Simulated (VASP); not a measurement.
A cell of TlBr (CsCl type) near equilibrium:

```xyz
2
Lattice="4.0457 0.0000 0.0000 0.0000 4.0457 0.0000 0.0000 0.0000 4.0457" Properties=species:S:1:pos:R:3 pbc="T T T"
Tl     0.0000     0.0000     0.0000
Br     2.0229     2.0229     2.0229
```

Method: PBE GGA, VASP's PBE PAW potentials (set 64) (plane waves; VASP).

Unless said otherwise, spin-orbit coupling is left out, though it shifts the bands of the heavy elements here.

```json
[
 {"run": "as it is", "ΔE (meV/atom)": "0.0", "σxx": "0.08", "σyy": "0.08", "σzz": "0.08", "largest shear component, with its sign (GPa)": "0.00", "gap (eV)": "1.99"},
 {"run": "after one change", "ΔE (meV/atom)": "0.9", "σxx": "0.14", "σyy": "0.13", "σzz": "0.13", "largest shear component, with its sign (GPa)": "0.22", "gap (eV)": "1.97"}
]
```
Stress is in GPa, positive when the cell is compressed; gaps are those on the k-mesh, and 0.00 means metallic.

Task: Name the change that produced these shifts.
(A) uniaxial strain of +2.0 % along y
(B) shear strain γ_yz = -4.0 %
(C) uniaxial strain of -4.0 % along z
(D) uniaxial strain of -2.0 % along x

Result: B, shear strain γ_yz = -4.0 %

The compound is TlBr in the CsCl type structure.
